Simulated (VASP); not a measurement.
OSZICAR of a VASP run on Pd:

**OSZICAR**
```
       N       E                     dE             d eps       ncg     rms          rms(c)
DAV:   1     0.543021478495E+03    0.54302E+03   -0.39061E+04 12360   0.133E+03
DAV:   2    -0.301205246170E+02   -0.57314E+03   -0.54709E+03 13098   0.332E+02
DAV:   3    -0.489842143970E+02   -0.18864E+02   -0.17849E+02 13266   0.619E+01
DAV:   4    -0.492243239011E+02   -0.24011E+00   -0.23924E+00 12904   0.697E+00
DAV:   5    -0.492280487201E+02   -0.37248E-02   -0.37245E-02 13142   0.897E-01    0.235E+01
DAV:   6    -0.471025626011E+02    0.21255E+01   -0.90762E+00 13048   0.164E+01    0.136E+01
DAV:   7    -0.865383092524E+02   -0.39436E+02   -0.11595E+02 19066   0.104E+02    0.465E+01
DAV:   8    -0.558335042473E+02    0.30705E+02   -0.62140E+01 16106   0.316E+01    0.233E+01
DAV:   9    -0.497387402976E+02    0.60948E+01   -0.19238E+01 13140   0.252E+01    0.147E+01
DAV:  10    -0.468971513655E+02    0.28416E+01   -0.63956E+00 13532   0.243E+01    0.588E+00
DAV:  11    -0.470724295928E+02   -0.17528E+00   -0.31623E+00 13222   0.126E+01    0.743E+00
DAV:  12    -0.467524714072E+02    0.31996E+00   -0.23894E+00 13384   0.842E+00    0.280E+00
DAV:  13    -0.467149572052E+02    0.37514E-01   -0.10628E-01 13112   0.259E+00    0.271E+00
DAV:  14    -0.466890729372E+02    0.25884E-01   -0.44925E-02 13294   0.984E-01    0.152E+00
DAV:  15    -0.467500711107E+02   -0.60998E-01   -0.19880E-01 13416   0.240E+00    0.333E+00
DAV:  16    -0.467152402264E+02    0.34831E-01   -0.17767E-02 13310   0.910E-01    0.258E+00
DAV:  17    -0.466787228712E+02    0.36517E-01   -0.10371E-01 15274   0.148E+00    0.435E-01
DAV:  18    -0.466783310879E+02    0.39178E-03   -0.24443E-03 12806   0.244E-01    0.282E-01
DAV:  19    -0.466784095355E+02   -0.78448E-04   -0.39436E-04 13130   0.127E-01    0.280E-01
DAV:  20    -0.466781126405E+02    0.29689E-03   -0.28347E-03 13750   0.261E-01    0.118E-01
DAV:  21    -0.466781125855E+02    0.55064E-07   -0.18887E-04 13044   0.725E-02    0.132E-01
DAV:  22    -0.466780212351E+02    0.91350E-04   -0.44785E-04  8250   0.992E-02    0.294E-02
DAV:  23    -0.466780226480E+02   -0.14129E-05   -0.38953E-05  6864   0.323E-02
   1 F= -.46678023E+02 E0= -.46674652E+02  d E =-.101106E-01
```

Problem. Which electronic solver shows in the log?

Solution. It is blocked Davidson (ALGO = Normal, or the opening steps of other solvers). The INCAR had ALGO = Normal.

Problem. Can the final energy be trusted as converged?

Solution. Self-consistency was reached. It stopped with EDIFF = 1E-5, NELM = 100 (PBE GGA, plane waves, VASP's PBE PAW potentials (set 64)).

The cell holds nine (111) layers of fcc Pd, with a rigid slip along <112> between two of them and no relaxation, so the energy is that of a faulted crystal, not of perfect fcc Pd.
